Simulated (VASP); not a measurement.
Computed with PBEsol GGA, VASP's PBE PAW potentials (set 64) (plane waves; VASP).

VASP input:

### INCAR
```
ALGO = Normal
EDIFF = 1E-7
ENCUT = 400
GGA = PS
ICHARG = 11
ISMEAR = 0
LASPH = .TRUE.
LCHARG = .FALSE.
LMAXMIX = 6
LORBIT = 11
LREAL = .FALSE.
LWAVE = .FALSE.
NELM = 100
PREC = Accurate
SIGMA = 0.05
SYSTEM = Tb
```

File KPOINTS:
```
k-points along high-symmetry lines
15
Line-mode
Reciprocal
  0.000000   0.000000   0.000000 ! GAMMA
  0.500000  -0.500000   0.500000 ! H

  0.500000  -0.500000   0.500000 ! H
  0.000000   0.000000   0.500000 ! N

  0.000000   0.000000   0.500000 ! N
  0.000000   0.000000   0.000000 ! GAMMA

  0.000000   0.000000   0.000000 ! GAMMA
  0.250000   0.250000   0.250000 ! P

  0.250000   0.250000   0.250000 ! P
  0.500000  -0.500000   0.500000 ! H

  0.250000   0.250000   0.250000 ! P
  0.000000   0.000000   0.500000 ! N
```

### POSCAR
```
Tb
1.964180
 -1.0000000926   1.0000000926   1.0000000926
  1.0000000926  -1.0000000926   1.0000000926
  1.0000000926   1.0000000926  -1.0000000926
Tb
1
Cartesian
  0.0000000000   0.0000000000   0.0000000000
```

POTCAR, in this order: Tb_3 (PBE.64 set). Program: vasp_std. Read from the step before: CHGCAR.

The resulting files:

OSZICAR:
```
       N       E                     dE             d eps       ncg     rms          rms(c)
DAV:   1     0.254665017410E+01    0.25467E+01   -0.39480E+03  1448   0.740E+02
DAV:   2    -0.549873239179E+01   -0.80454E+01   -0.76246E+01  2336   0.820E+01
DAV:   3    -0.556786405675E+01   -0.69132E-01   -0.66742E-01  1872   0.587E+00
DAV:   4    -0.556812767196E+01   -0.26362E-03   -0.26324E-03  2272   0.337E-01
DAV:   5    -0.556812788425E+01   -0.21229E-06   -0.21224E-06  1840   0.734E-03
DAV:   6    -0.556812788550E+01   -0.12531E-08   -0.11812E-08  2248   0.427E-04
   1 F= -.55681279E+01 E0= -.55654206E+01  d E =-.541462E-02
```

OUTCAR:
```
 val. band max:        3.4073940180   @ k =   0.0536   0.0536   0.4464

 cond. band min:       3.4213007202   @ k =   0.1607   0.1607   0.1607



 k-point     1 :       0.0000    0.0000    0.0000
  band No.  band energies     occupation
      1     -18.6170      2.00000
      2     -18.6170      2.00000
      3     -18.6170      2.00000
      4      -1.6469      2.00000
      5       5.2334      0.00000
      6       5.2334      0.00000
      7       5.2334      0.00000
      8       7.5939      0.00000

 k-point     2 :       0.0357   -0.0357    0.0357
  band No.  band energies     occupation
      1     -18.6338      2.00000
      2     -18.6242      2.00000
      3     -18.6242      2.00000
      4      -1.5651      2.00000
      5       5.2130      0.00000
      6       5.2130      0.00000
      7       5.2727      0.00000
      8       7.4213      0.00000

 k-point     3 :       0.0714   -0.0714    0.0714
  band No.  band energies     occupation
      1     -18.6820      2.00000
      2     -18.6456      2.00000
      3     -18.6456      2.00000
      4      -1.3248      2.00000
      5       5.1627      0.00000
      6       5.1627      0.00000
      7       5.3901      0.00000
      8       6.9642      0.00000

 k-point     4 :       0.1071   -0.1071    0.1071
  band No.  band energies     occupation
      1     -18.7544      2.00000
      2     -18.6801      2.00000
      3     -18.6801      2.00000
      4      -0.9411      2.00000
      5       5.1097      0.00000
      6       5.1097      0.00000
      7       5.5841      0.00000
      8       6.3436      0.00000

 k-point     5 :       0.1429   -0.1429    0.1429
  band No.  band energies     occupation
      1     -18.8415      2.00000
      2     -18.7265      2.00000
      3     -18.7265      2.00000
      4      -0.4380      2.00000
      5       5.0864      0.00000
      6       5.0864      0.00000
      7       5.6574      0.00000
      8       5.8522      0.00000
...
```

The 4f electrons are frozen in the core of the lanthanide potential, so 4f levels and their magnetism are missing. The crystal is a metal in this run: the "val. band max" and "cond. band min" are only the highest filled and lowest empty levels among the k-points on the path, not the edges of a gap. The density is held fixed in this step, so its total energy and stress have no physical meaning.

The structure was generated: Tb was put into the bcc type (Im-3m), which need not be its known phase. It was relaxed first, which changed the volume by -5 %.
